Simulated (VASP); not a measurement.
Computed with PBE GGA, VASP's PBE PAW potentials (set 64) (plane waves; VASP 6.6.1).

A VASP calculation is set up with these files.

File KPOINTS:
```
K-points
0
Gamma
  9 9 5
0 0 0
```

File POSCAR:
```
TiS2
1
    1.7050000000    -2.9531470000     0.0000000000
    1.7050000000     2.9531470000     0.0000000000
    0.0000000000     0.0000000000     5.7000000000
Ti S
1 2
Direct
  0.0000000000   0.0000000000   0.0000000000
  0.3333330000   0.6666670000   0.2500000000
  0.6666670000   0.3333330000   0.7500000000
```

**INCAR**
```
# general
SYSTEM  = TiS2
PREC    = Accurate
ENCUT   = 400   # plane-wave cut-off (eV)
LREAL   = .FALSE.   # projection in real space or not
LASPH   = .TRUE.   # aspherical one-centre terms
NELECT  = 23.98

# electronic loop
EDIFF   = 1E-6   # SCF stop (eV)
NELM    = 100
ALGO    = Normal   # blocked Davidson
LMAXMIX = 4

# smearing
ISMEAR  = 0
SIGMA   = 0.05   # width (eV)

# functional
GGA     = PE   # PBE

# ions
ISIF    = 2   # forces and stress, cell fixed

# output
LWAVE   = .FALSE.
LCHARG  = .FALSE.
```

POTCAR, in this order: Ti_sv S (PBE.64 set). Program: vasp_std.

Output of the run:

### OUTCAR
```
 ion  position               nearest neighbor table
   1  0.000  0.000  0.000-   2 2.43   3 2.43   3 2.43   2 2.43   3 2.43   2 2.43
   2  0.333  0.667  0.250-   1 2.43   1 2.43   1 2.43
   3  0.667  0.333  0.750-   1 2.43   1 2.43   1 2.43
  LATTYP: Found a hexagonal cell.
 ALAT       =     3.4100003231
 C/A-ratio  =     1.6715540938
 Subroutine PRICEL returns:
 Original cell was already a primitive cell.
 Subroutine GETGRP returns: Found 12 space group operations
The static configuration has the point symmetry D_3d.
The dynamic configuration has the point symmetry D_3d.
 Subroutine INISYM returns: Found 12 space group operations
 Subroutine IBZKPT returns following result:
 Found     50 irreducible k-points:

 Following reciprocal coordinates:
            Coordinates               Weight
  0.000000  0.000000  0.000000      1.000000
  0.111111 -0.000000  0.000000      6.000000
  0.222222  0.000000  0.000000      6.000000
  0.333333 -0.000000  0.000000      6.000000
  0.444444  0.000000  0.000000      6.000000
  0.111111  0.111111  0.000000      6.000000
  0.222222  0.111111  0.000000     12.000000
...
```

### OSZICAR
```
       N       E                     dE             d eps       ncg     rms          rms(c)
DAV:   1     0.181830138898E+03    0.18183E+03   -0.98529E+03  1600   0.119E+03
DAV:   2    -0.551761676994E+01   -0.18735E+03   -0.18575E+03  1816   0.344E+02
DAV:   3    -0.233965490344E+02   -0.17879E+02   -0.17108E+02  2488   0.993E+01
DAV:   4    -0.238345980254E+02   -0.43805E+00   -0.43758E+00  2112   0.158E+01
DAV:   5    -0.238538818315E+02   -0.19284E-01   -0.19282E-01  2560   0.281E+00    0.147E+01
DAV:   6    -0.211492488070E+02    0.27046E+01   -0.42431E+01  2224   0.523E+01    0.115E+01
DAV:   7    -0.203277860256E+02    0.82146E+00   -0.22126E+01  2280   0.333E+01    0.584E+00
DAV:   8    -0.201108049139E+02    0.21698E+00   -0.44507E+00  2048   0.165E+01    0.310E+00
DAV:   9    -0.200292700509E+02    0.81535E-01   -0.61711E-01  2072   0.623E+00    0.598E-01
DAV:  10    -0.200301335213E+02   -0.86347E-03   -0.18561E-02  1832   0.118E+00    0.368E-01
DAV:  11    -0.200331959044E+02   -0.30624E-02   -0.22089E-02  2512   0.100E+00    0.416E-01
DAV:  12    -0.200302918125E+02    0.29041E-02   -0.20730E-02  2392   0.988E-01    0.637E-02
DAV:  13    -0.200303812647E+02   -0.89452E-04   -0.78123E-04  1976   0.211E-01    0.562E-02
DAV:  14    -0.200303317478E+02    0.49517E-04   -0.22568E-04  2224   0.114E-01    0.125E-02
DAV:  15    -0.200303308833E+02    0.86456E-06   -0.16222E-05  2040   0.245E-02    0.694E-03
DAV:  16    -0.200303307768E+02    0.10649E-06   -0.11087E-06  1288   0.715E-03
   1 F= -.20030331E+02 E0= -.20029856E+02  d E =-.949991E-03
```

### OUTCAR
```
------------------------ aborting loop because EDIFF is reached ----------------------------------------
  FORCE on cell =-STRESS in cart. coord.  units (eV):
  Direction    XX          YY          ZZ          XY          YZ          ZX
  --------------------------------------------------------------------------------------
  Total       -0.2453943     -0.2453944      0.0907728      0.0000000      0.0000000      0.0000000
  in kB       -6.8495302     -6.8495319      2.5336814      0.0000000      0.0000000      0.0000000
  external PRESSURE =      -3.7217936 kB  Pullay stress =       0.0000000 kB
  volume of cell :       57.40
      direct lattice vectors                 reciprocal lattice vectors
     1.705000000 -2.953147000  0.000000000     0.293255132 -0.169310908  0.000000000
     1.705000000  2.953147000  0.000000000     0.293255132  0.169310908  0.000000000
     0.000000000  0.000000000  5.700000000     0.000000000  0.000000000  0.175438596
  FREE ENERGIE OF THE ION-ELECTRON SYSTEM (eV)
  ---------------------------------------------------
  free  energy   TOTEN  =       -20.0303307768 eV

  energy  without entropy=      -20.0293807854  energy(sigma->0) =      -20.02985578
```
(Selected blocks of OUTCAR.)

The cell is charged, with a uniform compensating background.

The compound is TiS2 in the 1T layered structure. The cell was not relaxed at this level. The run is one of a series of settings (ISMEAR = 0, NELECT = 23.98, SIGMA = 0.05 against the base run), some of them coarse on purpose.
